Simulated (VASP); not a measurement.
Here is the system:

```
Ni
1.0
    0.00000     1.75634     1.75634
    1.75634     0.00000     1.75634
    1.75634     1.75634     0.00000
Ni
1
Cartesian
  0.00000   0.00000   0.00000
```
Starting moments (μB, in the order of the record's atoms Ni): 0.6.

Level of theory: PBE GGA, VASP's PBE PAW potentials (set 64) (plane waves; VASP). Numerical set-up: 480 eV cut-off, 16×16×16 Γ-centred mesh, first-order Methfessel-Paxton smearing of 0.10 eV, potentials Ni.

Stress in GPa, positive for a compressed cell; the cube axes lie along x, y and z, and the ions stay on their sites.

```
strain                                      σxx    σyy    σzz
----------------------------------------  -----  -----  -----
none                                       0.55   0.55   0.55
εxx = +1.5 %, εyy = +1.5 %, εzz = +1.5 %  -7.44  -7.44  -7.44
εxx = -0.5 %                               1.97   1.36   1.36
```

Q: Fit C11 and C12 to these rows, and predict the stress for εyy = +1.5 %.

A: Least squares on Δσ_i = −C11 ε_i − C12 (ε_j + ε_k) over all components shown gives C11 = 259 GPa and C12 = 137 GPa, and so σxx, σyy, σzz = -1.51, -3.34, -1.51 GPa. The run gave -1.71, -3.52, -1.71 GPa; the difference holds the non-linear terms and numerical noise.

Left out are shears, moved atoms, failed runs and, from the fit, strains over 2.5 %.

The compound is Ni in the fcc structure. The spin order is the one that the start imposed; others were not tried in this run.
